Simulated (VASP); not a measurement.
# Ru18Au in VASP: single point with PBE

Aim: the single point of Ru18Au with PBE.

Program: VASP 6.6.1. These are calculated values, not measurements. Logs are shortened: lines on timing, memory, paths and dates and some standing lists are left out, and cuts for length are marked.

## 1. The cell of the first run

The cell holds a slab with vacuum, 19 atoms: a = 5.400 Å, b = 8.100 Å, c = 16.277 Å, α = 90.00°, β = 90.00°, γ = 60.00°.

## 2. Single point, PBE

Input file INCAR:

```
PREC = Accurate ; ENCUT = 520
EDIFF = 1E-6 ; ISMEAR = -1
SIGMA = 0.1 ; LREAL = Auto
LASPH = T ; NELM = 60
ALGO = Normal ; ISIF = 2
LWAVE = F ; LCHARG = F
GGA = PE ; NBANDS = 146
```

Input file KPOINTS:

```
regular mesh
0
Gamma
  2 2 1
```

Input file POSCAR:

```
Ru18Au
1.0
    5.4000000000      0.0000000000      0.0000000000
    4.0500000000      7.0148060000      0.0000000000
    0.0000000000      0.0000000000     16.2768000000
Ru Au
18 1
Direct
    0.0000000000      0.0000000000      0.0614371375
    0.5000000000      0.0000000000      0.0614371375
   -0.0000033501      0.3333378001      0.0614371375
    0.4999966499      0.3333378001      0.0614371375
    0.0000039916      0.6666613446      0.0614371375
    0.5000039916      0.6666613446      0.0614371375
   -0.1940067008      0.2161570826      0.1832362627
    0.3141886399      0.2248102086      0.1853558439
   -0.1802134973      0.5670007125      0.1935208395
    0.3315487111      0.5552683852      0.1916470068
   -0.1675919044      0.8933817984      0.1913398211
    0.3654317853      0.8737946566      0.1906517252
   -0.0004452783     -0.0126161721      0.3178880370
    0.4875511520      0.0194873529      0.3171200727
   -0.0047034102      0.3473082506      0.3229381697
    0.4982164556      0.3556620098      0.3197864445
    0.0165773824      0.6550573173      0.3120760838
    0.4940233990      0.6778947272      0.3245232478
    0.7786531172      0.7188081894      0.4509301583
```

Potentials or basis: VASP PAW PBE potentials, release 64 (Ru_pv, Au).

On the command line:

```
$ cat potpaw_PBE.64/Ru_pv/POTCAR potpaw_PBE.64/Au/POTCAR > POTCAR
$ mpirun -np 1 vasp_std > vasp.out
```

OUTCAR:

```text
PREC = Accurate
   ENCUT = 520
   EDIFF = 1E-6
   ISMEAR = -1
   LREAL = Auto
   LASPH = T
   NELM = 60
   ISIF = 2
   GGA = PE

 ion  position               nearest neighbor table
   1  0.000  0.000  0.061-   7 2.50  11 2.61   2 2.70   2 2.70   3 2.70   4 2.70   5 2.70   6 2.70
                            12 2.71
   2  0.500  0.000  0.061-   8 2.56  12 2.60  11 2.62   1 2.70   1 2.70   4 2.70   3 2.70   6 2.70
                             5 2.70
   3  1.000  0.333  0.061-   8 2.50   7 2.63   6 2.70   5 2.70   4 2.70   4 2.70   1 2.70   2 2.70
                             9 2.70
   4  0.500  0.333  0.061-   7 2.45   8 2.59  10 2.63   5 2.70   6 2.70   3 2.70   3 2.70   2 2.70
                             1 2.70
   5  0.000  0.667  0.061-  10 2.63  11 2.65   9 2.65   4 2.70   3 2.70   6 2.70   6 2.70   1 2.70
                             2 2.70
   6  0.500  0.667  0.061-  12 2.56   9 2.62  10 2.64   3 2.70   4 2.70   5 2.70   5 2.70   2 2.70
                             1 2.70
   7  0.806  0.216  0.183-   4 2.45   1 2.50  11 2.55   8 2.62   3 2.63  10 2.66  16 2.66  13 2.72
                             8 2.78   9 2.88  15 2.90  12 2.91
   8  0.314  0.225  0.185-   3 2.50   2 2.56  14 2.59   4 2.59   7 2.62  15 2.69  12 2.72   9 2.73
                            10 2.73  11 2.74   7 2.78  16 2.82
   9  0.820  0.567  0.194-  12 2.47  17 2.47  15 2.61   6 2.62  18 2.62   5 2.65  11 2.68  10 2.69
                             3 2.70  10 2.72   8 2.73   7 2.88
  10  0.332  0.555  0.192-  17 2.45  16 2.51   5 2.63   4 2.63   6 2.64   7 2.66  12 2.68   9 2.69
                            18 2.70  11 2.72   9 2.72   8 2.73
  11  0.832  0.893  0.191-  13 2.51   7 2.55  17 2.58  12 2.60  14 2.61   1 2.61   2 2.62   5 2.65
                             9 2.68  10 2.72   8 2.74  12 2.80
  12  0.365  0.874  0.191-   9 2.47   6 2.56  18 2.58   2 2.60  11 2.60  14 2.62  10 2.68  13 2.69
                             1 2.71   8 2.72  11 2.80   7 2.91
  13  1.000  0.987  0.318-  11 2.51  18 2.59  14 2.64  17 2.65  12 2.69   7 2.72  14 2.77  16 2.86
                            15 2.91
  14  0.488  0.019  0.317-   8 2.59  11 2.61  12 2.62  13 2.64  15 2.66  18 2.75  16 2.75  13 2.77
                            17 2.91  19 3.05
  15  0.995  0.347  0.323-  17 2.56   9 2.61  16 2.65  14 2.66  18 2.69   8 2.69  16 2.75   7 2.90
                            13 2.91  19 3.35
  16  0.498  0.356  0.320-  10 2.51  17 2.52  18 2.60  15 2.65   7 2.66  15 2.75  14 2.75   8 2.82
                            13 2.86
  17  0.017  0.655  0.312-  10 2.45   9 2.47  16 2.52  19 2.52  15 2.56  11 2.58  13 2.65  18 2.68
                            18 2.74  14 2.91
  18  0.494  0.678  0.325-  12 2.58  13 2.59  16 2.60   9 2.62  17 2.68  19 2.69  15 2.69  10 2.70
                            17 2.74  14 2.75
  19  0.779  0.719  0.451-  17 2.52  18 2.69  14 3.05  15 3.35

  LATTYP: Found a simple monoclinic cell.
 ALAT       =     5.4000000000
 B/A-ratio  =     3.0142222222
 C/A-ratio  =     1.3228756972
 COS(beta)  =    -0.1889822305

  Lattice vectors:

 A1 = (   5.4000000000,   0.0000000000,   0.0000000000)
 A2 = (   0.0000000000,   0.0000000000, -16.2768000000)
 A3 = (  -1.3500000000,   7.0148060000,   0.0000000000)

Analysis of symmetry for initial positions (statically):
=====================================================================
 Subroutine PRICEL returns:
 Original cell was already a primitive cell.

 Routine SETGRP: Setting up the symmetry group for a
 simple monoclinic supercell.

 Subroutine GETGRP returns: Found  1 space group operations
 (whereof  1 operations were pure point group operations)
 out of a pool of  4 trial point group operations.

The static configuration has the point symmetry C_1 .

Analysis of symmetry for dynamics (positions and initial velocities):
=====================================================================
 Subroutine PRICEL returns:
 Original cell was already a primitive cell.

 Routine SETGRP: Setting up the symmetry group for a
 simple monoclinic supercell.

 Subroutine GETGRP returns: Found  1 space group operations
 (whereof  1 operations were pure point group operations)
 out of a pool of  4 trial point group operations.

The dynamic configuration has the point symmetry C_1 .

 Subroutine INISYM returns: Found  1 space group operations
 (whereof  1 operations are pure point group operations),
 and found     1 'primitive' translations

----------------------------------------------------------------------------------------

                                     Primitive cell

  volume of cell :     616.5644

  direct lattice vectors                    reciprocal lattice vectors
     5.400000000  0.000000000  0.000000000     0.185185185 -0.106916713  0.000000000
     4.050000000  7.014806000  0.000000000     0.000000000  0.142555617  0.000000000
     0.000000000  0.000000000 16.276800000     0.000000000  0.000000000  0.061437138

  length of vectors
     5.400000000  8.100000199 16.276800000     0.213833431  0.142555617  0.061437138

  position of ions in fractional coordinates (direct lattice)
     0.000000000  0.000000000  0.061437138
     0.500000000  0.000000000  0.061437138
     0.999996650  0.333337800  0.061437138
     0.499996650  0.333337800  0.061437138
     0.000003992  0.666661345  0.061437138
     0.500003992  0.666661345  0.061437138
[... 11 lines left out ...]
     0.494023399  0.677894727  0.324523248
     0.778653117  0.718808189  0.450930158

  ion indices of the primitive-cell ions
   primitive index   ion index
                 1           1
                 2           2
                 3           3
                 4           4
                 5           5
                 6           6
[... 11 lines left out ...]
                18          18
                19          19

----------------------------------------------------------------------------------------

 KPOINTS: regular mesh

Automatic generation of k-mesh.
 Grid dimensions read from file:
 generate k-points for:    2    2    1

 Generating k-lattice:

  Cartesian coordinates                     Fractional coordinates (reciprocal lattice)
     0.092592593 -0.053458357  0.000000000     0.500000000  0.000000000  0.000000000
     0.000000000  0.071277809  0.000000000     0.000000000  0.500000000  0.000000000
     0.000000000  0.000000000  0.061437138     0.000000000  0.000000000  1.000000000

  Length of vectors
     0.106916716  0.071277809  0.061437138

  Shift w.r.t. Gamma in fractional coordinates (k-lattice)
     0.000000000  0.000000000  0.000000000

 Subroutine IBZKPT returns following result:
 ===========================================

 Found      4 irreducible k-points:

 Following reciprocal coordinates:
            Coordinates               Weight
  0.000000  0.000000  0.000000      1.000000
  0.500000 -0.000000  0.000000      1.000000
  0.000000  0.500000  0.000000      1.000000
  0.500000  0.500000  0.000000      1.000000
   k-points           NKPTS =      4   k-points in BZ     NKDIM =      4   number of bands    NBANDS=    146
   number of dos      NEDOS =    301   number of ions     NIONS =     19
   total plane-waves  NPLWV = 302400
   dimension x,y,z NGX =    40 NGY =   60 NGZ =  126
   dimension x,y,z NGXF=    80 NGYF=  120 NGZF=  252
   ions per type =              18   1
   NGX,Y,Z   is equivalent  to a cutoff of  12.31, 12.31, 12.87 a.u.
   NGXF,Y,Z  is equivalent  to a cutoff of  24.63, 24.63, 25.74 a.u.
 SYSTEM =  unknown system
   PREC   = accura    normal or accurate (medium, high low for compatibility)
   ISTART =      0    job   : 0-new  1-cont  2-samecut
   ICHARG =      2    charge: 1-file 2-atom 10-const
   ISPIN  =      1    spin polarized calculation?
   LNONCOLLINEAR =      F non collinear calculations
   LSORBIT =      F    spin-orbit coupling
   LASPH  =      T    aspherical Exc in radial PAW
   ENCUT  =  520.0 eV  38.22 Ry    6.18 a.u.  10.04 15.06 30.26*2*pi/ulx,y,z
   NELM   =     60;   NELMIN=  2; NELMDL= -5     # of ELM steps
   EDIFF  = 0.1E-05   stopping-criterion for ELM
   LREAL  =      T    real-space projection
   EDIFFG = 0.1E-04   stopping-criterion for IOM
   NSW    =      0    number of steps for IOM
   IBRION =     -1    ionic relax: 0-MD 1-quasi-New 2-CG
   NFREE  =      0    steps in history (QN), initial steepest desc. (CG)
   ISIF   =      2    stress and relaxation
   ISYM   =      2    0-nonsym 1-usesym 2-fastsym
   POTIM  = 0.5000    time-step for ionic-motion
   TEBEG  =    0.0;   TEEND  =   0.0 temperature during run
   PSTRESS=    0.0 pullay stress
   NELECT =     263.0000    total number of electrons
   NUPDOWN=      -1.0000    fix difference up-down
   EMIN   =  10.00;   EMAX   =-10.00  energy-range for DOS
   EFERMI =   0.00;   METHOD = LEGACY
   ISMEAR =    -1;   SIGMA  =   0.10  broadening in eV -4-tet -1-fermi 0-gaus
   EFERMI_NEDOS =   21; number of points for ismear=-14 and -15
   IALGO  =     38    algorithm
   IMIX   =      4    mixing-type and parameters
     AMIX     =   0.40;   BMIX     =  1.00
     AMIX_MAG =   1.60;   BMIX_MAG =  1.00
  volume/ion in A,a.u.               =      32.45       218.99
  Fermi-wavevector in a.u.,A,eV,Ry     =   1.232350  2.328803 20.662971  1.518686
  Thomas-Fermi vector in A             =   2.367123
   LORBIT       =      0    0 simple, 1 ext, 2 COOP (PROOUT), +10 PAW based schemes
   GGA     = PE    functional components
   LHFCALC =     F    Hartree Fock is set to
   AEXX    =    0.0000 exact exchange contribution
   IVDW    =     0    specifies the selected vdW correction
   LEPSILON=     F    determine dielectric tensor
   LRPA    =     F    only Hartree local field effects (RPA)
 non-spin polarized calculation
  energy-cutoff  :      520.00
  volume of cell :      616.56
 maximum number of plane-waves:     16644
   NGX = 21   NGY = 31   NGZ = 61

 number of electron     262.9999973 magnetization

 Free energy of the ion-electron system (eV)
  ---------------------------------------------------
  ext. energy  EPLUGINS =         0.00000000
  ---------------------------------------------------
  free energy    TOTEN  =      -156.58706171 eV

  energy without entropy =     -155.92127776  energy(sigma->0) =     -156.25416974

 E-fermi :   2.7080     XC(G=0):  -7.2086

 val. band max:        2.7067939639   @ k =   0.5000   0.5000   0.0000
 cond. band min:       2.7247994150   @ k =   0.0000   0.5000   0.0000
 fundamental gap:      0.0180054512
 Fermi energy:         2.7080385356

 k-point     1 :       0.0000    0.0000    0.0000
  band No.  band energies     occupation
      1     -41.1428      2.00000
      2     -41.0936      2.00000
      3     -41.0143      2.00000
      4     -41.0070      2.00000
      5     -40.9294      2.00000
      6     -40.9044      2.00000
[... 135 lines left out ...]
    142       3.5774      0.00034
    143       3.6202      0.00022

 k-point     2 :       0.5000   -0.0000    0.0000
  band No.  band energies     occupation
      1     -41.0836      2.00000
      2     -41.0559      2.00000
      3     -40.9542      2.00000
      4     -40.9317      2.00000
      5     -40.9113      2.00000
      6     -40.8663      2.00000
[... 135 lines left out ...]
    142       3.1915      0.01578
    143       3.2037      0.01398

 k-point     3 :       0.0000    0.5000    0.0000
  band No.  band energies     occupation
      1     -41.1810      2.00000
      2     -41.1316      2.00000
      3     -41.0492      2.00000
      4     -40.9624      2.00000
      5     -40.9516      2.00000
      6     -40.9111      2.00000
[... 135 lines left out ...]
    142       3.7834      0.00004
    143       3.8663      0.00002

 k-point     4 :       0.5000    0.5000    0.0000
  band No.  band energies     occupation
      1     -41.0701      2.00000
      2     -41.0391      2.00000
      3     -40.9665      2.00000
      4     -40.9342      2.00000
      5     -40.9252      2.00000
      6     -40.8944      2.00000
[... 135 lines left out ...]
    142       3.1955      0.01516
    143       3.2465      0.00913
 [bands above 143 left out]

------------------------ aborting loop because EDIFF is reached ----------------------------------------

  FORCE on cell =-STRESS in cart. coord.  units (eV):
  Direction    XX          YY          ZZ          XY          YZ          ZX
  --------------------------------------------------------------------------------------
  -------------------------------------------------------------------------------------
  Total       -6.2615092      1.2979214      1.9222741     -0.3455268     -0.5759973     -0.0249959
  in kB      -16.2708842      3.3727219      4.9951374     -0.8978707     -1.4967615     -0.0649531
  external PRESSURE =      -2.6343416 kB  Pullay stress =       0.0000000 kB

 VOLUME and BASIS-vectors are now :
 -----------------------------------------------------------------------------
  energy-cutoff  :      520.00
  volume of cell :      616.56
      direct lattice vectors                 reciprocal lattice vectors
     5.400000000  0.000000000  0.000000000     0.185185185 -0.106916713  0.000000000
     4.050000000  7.014806000  0.000000000     0.000000000  0.142555617  0.000000000
     0.000000000  0.000000000 16.276800000     0.000000000  0.000000000  0.061437138

 POSITION                                       TOTAL-FORCE (eV/Angst)
 -----------------------------------------------------------------------------------
      0.00000      0.00000      1.00000         0.184108     -0.346902      0.065358
      2.70000      0.00000      1.00000        -0.060333     -0.243004     -0.323746
      6.75000      2.33830      1.00000        -0.519275      0.216724      0.208207
      4.05000      2.33830      1.00000        -0.641061      0.103605     -0.571507
      2.70000      4.67650      1.00000        -0.227782      0.097949      0.359290
      5.40000      4.67650      1.00000         0.124181     -0.113645     -0.021383
[... 11 lines left out ...]
      5.41320      4.75530      5.28220        -0.125204     -0.300853     -0.795785
      7.11590      5.04230      7.33970        -0.386257      0.326848      0.894499
 -----------------------------------------------------------------------------------
    total drift:                                0.004124      0.002472      0.012812

  FREE ENERGIE OF THE ION-ELECTRON SYSTEM (eV)
  ---------------------------------------------------
  free  energy   TOTEN  =      -156.5870617144 eV

  energy  without entropy=     -155.9212777602  energy(sigma->0) =     -156.25416974
```

Run time: 18 min. Hardware: 1 thread of Intel Xeon 8481C, shared host; peak memory 0.75 GiB.

What came out:

```
Free energy            : -156.5871 eV
Largest force          : 3.462 eV/Å
Band gap on the k mesh : zero (an odd number of electrons rules out a gap without spin polarisation)
```

Forces on the atoms (eV/Å):
```
Ru   0.184 -0.347  0.065
Ru  -0.060 -0.243 -0.324
Ru  -0.519  0.217  0.208
Ru  -0.641  0.104 -0.572
Ru  -0.228  0.098  0.359
Ru   0.124 -0.114 -0.021
Ru   2.582  1.184  1.935
Ru   0.550  0.059  1.106
Ru  -0.071 -2.277 -1.041
Ru   0.957 -0.103 -1.185
Ru  -0.111 -0.610 -0.619
Ru  -2.216  2.660 -0.051
Ru   0.518  1.464 -0.172
Ru  -0.080 -0.984  0.400
Ru  -0.436 -0.846 -1.219
Ru  -0.299 -1.975 -0.015
Ru   0.257  1.688  1.047
Ru  -0.125 -0.301 -0.796
Au  -0.386  0.327  0.894
```

Levels at points of the mesh, in eV from the Fermi level:
| k point | band 130 | band 131 | band 132 | band 133 | band 134 | band 135 |
| --- | --- | --- | --- | --- | --- | --- |
| (0.00, 0.00, 0.00) | 0.19 | 0.29 | 0.30 | 0.34 | 0.40 | 0.47 |
| (0.50, 0.00, 0.00) | -0.31 | -0.21 | -0.19 | -0.15 | -0.05 | 0.17 |
| (0.00, 0.50, 0.00) | -0.03 | 0.02 | 0.10 | 0.34 | 0.40 | 0.45 |
| (0.50, 0.50, 0.00) | -0.41 | -0.39 | -0.33 | -0.25 | -0.19 | 0.00 |

Caveat: the k points lie up to 0.59 Å⁻¹ apart, too coarse for converged energies and pressures of a metal; the atoms stand as in a frame of molecular dynamics; there is no dipole correction, which matters where the two faces differ; spin-orbit coupling is left out, which moves the levels of the heavy elements.
